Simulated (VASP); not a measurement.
A 63-atom supercell of Si (diamond) holds Bi on the Si site with a neighbouring Si vacancy in charge state +0. It is relaxed twice with PBE, with the total moment held at 1 and at 3 μB. Calculation: HSE06 screened hybrid, VASP's PBE PAW potentials (set 64) (plane waves; VASP). Numerical set-up: PREC = Normal, LREAL = Auto, ISYM = 0, EDIFF = 1E-5, 400 eV cut-off, 1×1×1 Γ-centred mesh, Gaussian smearing of 0.050 eV, potentials Si Bi.

The supercell is sampled at Γ alone, which is coarse: total energies, pressure and levels can be off, energies of defects by several tenths of an eV.

Problem. Which spin state lies lower, and by how much?

Solution. The state with 1 μB lies lower, by 0.11 eV.

The cell is a supercell with a defect, built from Si (diamond). The cell's shape and the atoms' positions come from PBE relaxations. The HSE06 energies are single points on them, with forces of up to 0.42 eV/Å left.
